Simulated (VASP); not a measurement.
These are LDA (Ceperley-Alder, Perdew-Zunger), VASP's LDA PAW potentials (set 64) (plane waves; VASP 6.6.1) values and carry that method's errors.

Input for VASP

### INCAR
```
# general
SYSTEM   =  C
PREC     =  Accurate
ENCUT    =  520   # plane-wave cut-off (eV)
LREAL    =  .FALSE.   # projection in real space or not
LASPH    =  .TRUE.
NBANDS   =  24

# electronic loop
EDIFF    =  1E-7   # SCF stop (eV)
NELM     =  100
ALGO     =  Normal   # blocked Davidson

# smearing
ISMEAR   =  0   # Gaussian
SIGMA    =  0.01   # width (eV)

# output
LWAVE    =  .FALSE.
LCHARG   =  .FALSE.
NEDOS    =  1001   # DOS grid

# other
LOPTICS  =  .TRUE.
CSHIFT   =  0.1
```

### POSCAR
```
C
1.0
  2.4469963674   0.0000000000   0.0000000000
 -1.2234981837   2.1191613316   0.0000000000
  0.0000000000   0.0000000000  19.9963297107
C
2
Cartesian
  1.2234994072   0.7063864041   0.0000000000
 -0.0000012235   1.4127749275  19.9963297107
```

File KPOINTS:
```
Regular mesh
0
gamma
22 22 3
```

POTCAR, in this order: C (LDA.64 set). Program: vasp_std.

The run wrote:

**OUTCAR**
```
 ion  position               nearest neighbor table
   1  0.667  0.333  0.000-   2 1.41   2 1.41   2 1.41
   2  0.333  0.667  0.000-   1 1.41   1 1.41   1 1.41
  LATTYP: Found a hexagonal cell.
 ALAT       =     2.4469963674
 C/A-ratio  =     8.1717856132
 Subroutine PRICEL returns:
 Original cell was already a primitive cell.
 Subroutine GETGRP returns: Found 24 space group operations
The static configuration has the point symmetry D_6h.
The dynamic configuration has the point symmetry D_6h.
 Subroutine INISYM returns: Found 24 space group operations
 Subroutine IBZKPT returns following result:
 Found    104 irreducible k-points:

 Following reciprocal coordinates:
            Coordinates               Weight
  0.000000  0.000000  0.000000      1.000000
  0.045455 -0.000000  0.000000      6.000000
  0.090909 -0.000000  0.000000      6.000000
  0.136364 -0.000000  0.000000      6.000000
  0.181818  0.000000  0.000000      6.000000
  0.227273  0.000000  0.000000      6.000000
  0.272727  0.000000  0.000000      6.000000
  0.318182 -0.000000  0.000000      6.000000
...
```

### OSZICAR
```
       N       E                     dE             d eps       ncg     rms          rms(c)
DAV:   1     0.286400723642E+02    0.28640E+02   -0.27812E+03  5008   0.240E+02
DAV:   2    -0.193422619568E+02   -0.47982E+02   -0.45219E+02  6952   0.748E+01
DAV:   3    -0.216938410312E+02   -0.23516E+01   -0.23415E+01  6680   0.148E+01
DAV:   4    -0.217177452450E+02   -0.23904E-01   -0.23899E-01  5976   0.197E+00
DAV:   5    -0.217180583823E+02   -0.31314E-03   -0.31313E-03  6568   0.211E-01    0.668E+00
DAV:   6    -0.205926246082E+02    0.11254E+01   -0.73499E-01  6032   0.255E+00    0.380E+00
DAV:   7    -0.201856695182E+02    0.40696E+00   -0.98785E-01  6376   0.295E+00    0.973E-01
DAV:   8    -0.201782295004E+02    0.74400E-02   -0.33173E-02  6592   0.568E-01    0.200E-01
DAV:   9    -0.201770706742E+02    0.11588E-02   -0.86032E-04  6488   0.972E-02    0.104E-01
DAV:  10    -0.201749557458E+02    0.21149E-02   -0.22629E-03  6208   0.124E-01    0.906E-02
DAV:  11    -0.201747680031E+02    0.18774E-03   -0.18831E-04  6184   0.357E-02    0.335E-02
DAV:  12    -0.201758917797E+02   -0.11238E-02   -0.15343E-04  5712   0.324E-02    0.250E-02
DAV:  13    -0.201763583832E+02   -0.46660E-03   -0.26922E-05  5800   0.106E-02    0.101E-02
DAV:  14    -0.201768013512E+02   -0.44297E-03   -0.35175E-05  5592   0.935E-03    0.587E-03
DAV:  15    -0.201768777863E+02   -0.76435E-04   -0.33361E-06  5480   0.341E-03    0.260E-03
DAV:  16    -0.201768854153E+02   -0.76290E-05   -0.14549E-07  6048   0.978E-04    0.300E-03
DAV:  17    -0.201768917633E+02   -0.63480E-05   -0.13334E-07  5912   0.801E-04    0.129E-03
DAV:  18    -0.201768936913E+02   -0.19280E-05   -0.85847E-09  5848   0.277E-04    0.121E-03
DAV:  19    -0.201768954888E+02   -0.17975E-05   -0.90917E-09  5640   0.276E-04    0.247E-04
DAV:  20    -0.201768960730E+02   -0.58415E-06   -0.20575E-09  6032   0.121E-04    0.125E-04
DAV:  21    -0.201768961488E+02   -0.75835E-07   -0.49549E-10  6024   0.661E-05
   1 F= -.20176896E+02 E0= -.20176896E+02  d E =-.327490E-27
 imaginary and real dielectric function
```

File OUTCAR:
```
------------------------ aborting loop because EDIFF is reached ----------------------------------------
  FORCE on cell =-STRESS in cart. coord.  units (eV):
  Direction    XX          YY          ZZ          XY          YZ          ZX
  --------------------------------------------------------------------------------------
  Total        0.0030089      0.0030089     -0.0140738     -0.0000000     -0.0000000      0.0000000
  in kB        0.0464917      0.0464918     -0.2174578     -0.0000000     -0.0000000      0.0000000
  external PRESSURE =      -0.0414914 kB  Pullay stress =       0.0000000 kB
  volume of cell :      103.69
      direct lattice vectors                 reciprocal lattice vectors
     2.446996367  0.000000000  0.000000000     0.408664276  0.235942395  0.000000000
    -1.223498184  2.119161332  0.000000000     0.000000000  0.471884790  0.000000000
     0.000000000  0.000000000 19.996329711     0.000000000  0.000000000  0.050009177
 POSITION                                       TOTAL-FORCE (eV/Angst)
 -----------------------------------------------------------------------------------
      1.22350      0.70639      0.00000         0.000000     -0.000000     -0.000000
     -0.00000      1.41277      0.00000        -0.000000      0.000000      0.000000
 -----------------------------------------------------------------------------------
    total drift:                                0.000000     -0.000000      0.000000
  FREE ENERGIE OF THE ION-ELECTRON SYSTEM (eV)
  ---------------------------------------------------
  free  energy   TOTEN  =       -20.1768961488 eV

  energy  without entropy=      -20.1768961488  energy(sigma->0) =      -20.17689615

 plasma frequency squared (from intraband transitions) (eV^2)
  --------------------------------------------------------------------------------------
       0.000       0.000       0.000
      -0.000       0.000       0.000
       0.000       0.000       0.000

 plasma frequency squared (from interband transitions, int dw w eps(2)(w)) (eV^2)
  --------------------------------------------------------------------------------------
      84.421       0.000      -0.000      -0.000       0.000       0.000
       0.000       0.000      84.421       0.000       0.000      -0.000
       0.000      -0.000       0.000       0.000      59.217       0.000
```
(Selected blocks of OUTCAR.)

The cell holds a wide vacuum, so values per volume refer to the whole cell. The 22 × 22 in-plane mesh misses the K point, where graphene's bands touch, so the run treats this semimetal as if it had a gap, and its low-frequency in-plane dielectric response is not converged.

The cell is a single sheet of graphene with vacuum.
